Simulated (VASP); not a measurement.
Consider the following.

```yaml
crystal:
  lattice:
    - [0.00000, 2.15966, 2.21437]
    - [2.12187, 0.00000, 2.21437]
    - [2.12187, 2.15966, 0.00000]
  atoms:
    - { symbol: Be, position: [0.25000, 0.25000, 0.25000] }
    - { symbol: Be, position: [0.75000, 0.75000, 0.75000] }
    - { symbol: C, position: [0.98700, 0.01300, 0.01300] }
```

Computed with PBE GGA, VASP's PBE PAW potentials (set 64) (plane waves; VASP). Settings: 520 eV cut-off, 8×8×8 Γ-centred mesh, Gaussian smearing of 0.050 eV, potentials Be C.

Q: What does the run give for the energy per atom (σ→0)?

A: 
- energy per atom (σ→0) = -5802 meV/atom

The absolute energy has meaning only against runs of the same code, potentials and settings.

The compound is Be2C in the antifluorite structure. The cell was not relaxed at this level, atoms are displaced from their ideal sites.
